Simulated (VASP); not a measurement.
Output of a VASP run:

OSZICAR:
```
       N       E                     dE             d eps       ncg     rms          rms(c)
DAV:   1     0.497689307947E+03    0.49769E+03   -0.28039E+04  2218   0.138E+03
DAV:   2    -0.420459137723E+02   -0.53974E+03   -0.53178E+03  3008   0.504E+02
DAV:   3    -0.783895318930E+02   -0.36344E+02   -0.36245E+02  3092   0.122E+02
DAV:   4    -0.813992492497E+02   -0.30097E+01   -0.30073E+01  3812   0.307E+01
DAV:   5    -0.814826402965E+02   -0.83391E-01   -0.83385E-01  3380   0.347E+00    0.255E+01
DAV:   6    -0.673960250274E+02    0.14087E+02   -0.99283E+01  3164   0.592E+01    0.107E+01
DAV:   7    -0.668560186937E+02    0.54001E+00   -0.10376E+01  3301   0.191E+01    0.510E+00
DAV:   8    -0.668125526224E+02    0.43466E-01   -0.97499E-01  3403   0.672E+00    0.225E+00
DAV:   9    -0.668016239397E+02    0.10929E-01   -0.20267E-01  3003   0.274E+00    0.771E-01
DAV:  10    -0.668050604245E+02   -0.34365E-02   -0.20859E-02  3523   0.112E+00    0.294E-01
DAV:  11    -0.668059479803E+02   -0.88756E-03   -0.34065E-03  3155   0.445E-01    0.752E-02
DAV:  12    -0.668064824588E+02   -0.53448E-03   -0.87095E-04  3092   0.189E-01    0.427E-02
DAV:  13    -0.668066196920E+02   -0.13723E-03   -0.21195E-04  3115   0.954E-02    0.164E-02
DAV:  14    -0.668066680727E+02   -0.48381E-04   -0.56340E-05  2739   0.421E-02    0.785E-03
DAV:  15    -0.668066742723E+02   -0.61995E-05   -0.17062E-05  2772   0.234E-02    0.500E-03
DAV:  16    -0.668066755132E+02   -0.12409E-05   -0.39565E-06  2378   0.122E-02    0.204E-03
DAV:  17    -0.668066754658E+02    0.47425E-07   -0.63390E-07  1882   0.609E-03
   1 F= -.66806675E+02 E0= -.66806675E+02  d E =-.125331E-09
```

File OUTCAR:
```
------------------------ aborting loop because EDIFF is reached ----------------------------------------
  FORCE on cell =-STRESS in cart. coord.  units (eV):
  Direction    XX          YY          ZZ          XY          YZ          ZX
  --------------------------------------------------------------------------------------
  Total       -9.2370820     -8.7663372    -10.1079694      0.0000000      0.0000000     -0.0263940
  in kB     -144.5768636   -137.2088642   -158.2078087      0.0000000      0.0000000     -0.4131136
  external PRESSURE =    -146.6645122 kB  Pullay stress =       0.0000000 kB
  volume of cell :      102.36
      direct lattice vectors                 reciprocal lattice vectors
     6.536264000 -1.939057000  0.000000000     0.076496298 -0.257857299  0.001120239
     6.536264000  1.939057000  0.000000000     0.076496298  0.257857299  0.001120239
    -0.059138000  0.000000000  4.038280000     0.000000000  0.000000000  0.247630179
 POSITION                                       TOTAL-FORCE (eV/Angst)
 -----------------------------------------------------------------------------------
     11.10203      0.00000      3.76343         0.065439      0.000000     -0.446266
      1.91136      0.00000      0.27485        -0.065439      0.000000      0.446266
     11.09555      0.00000      1.95602         0.029689      0.000000      0.838464
      1.91784      0.00000      2.08226        -0.029689      0.000000     -0.838464
      0.00000      0.00000      0.00000         0.000000      0.000000      0.000000
      8.95567      0.00000      0.02193         0.017499      0.000000      0.108255
      4.05772      0.00000      4.01635        -0.017499      0.000000     -0.108255
 -----------------------------------------------------------------------------------
    total drift:                                0.000000      0.000000     -0.000000
  FREE ENERGIE OF THE ION-ELECTRON SYSTEM (eV)
  ---------------------------------------------------
  free  energy   TOTEN  =       -66.8066754658 eV

  energy  without entropy=      -66.8066754656  energy(sigma->0) =      -66.80667547
```
(Selected blocks of OUTCAR.)

**POSCAR**
```
Nb2O5
1
    6.5362640000    -1.9390570000     0.0000000000
    6.5362640000     1.9390570000     0.0000000000
   -0.0591380000     0.0000000000     4.0382800000
Nb O
2 5
Direct
  0.8534800000   0.8534800000   0.9319400000
  0.1465200000   0.1465200000   0.0680600000
  0.8509600000   0.8509600000   0.4843700000
  0.1490400000   0.1490400000   0.5156300000
  0.0000000000   0.0000000000   0.0000000000
  0.6851000000   0.6851000000   0.0054300000
  0.3149000000   0.3149000000   0.9945700000
```

Write an INCAR and KPOINTS that could have produced this output.

Several could match; the one computed here: the input of the run itself, PBEsol GGA, plane waves, VASP's PBE PAW potentials (set 64).

KPOINTS:
```
Automatic
0
G
 5 5 4
0 0 0
```

### INCAR
```
LASPH  =  .TRUE.
ISIF  =  2
NELM  =  100
PREC  =  Accurate
LCHARG  =  .FALSE.
GGA  =  PS   # PBEsol
LREAL  =  .FALSE.
EDIFF  =  1E-6
LMAXMIX  =  4   # l cut-off of mixed one-centre charges
SIGMA  =  0.05   # width (eV)
ISMEAR  =  -1   # Fermi-Dirac
ALGO  =  Normal   # blocked Davidson
LWAVE  =  .FALSE.
SYSTEM  =  Nb2O5
ENCUT  =  400   # plane-wave cut-off (eV)
```

POTCAR, in this order: Nb_sv O (PBE.64 set). Program: vasp_std.

At this cut-off the stress carries a Pulay error, which pulls relaxed volumes low.

The structure comes from a computed database's Nb2O5 entry; how it stands against other phases isn't given here. The cell was not relaxed at this level.
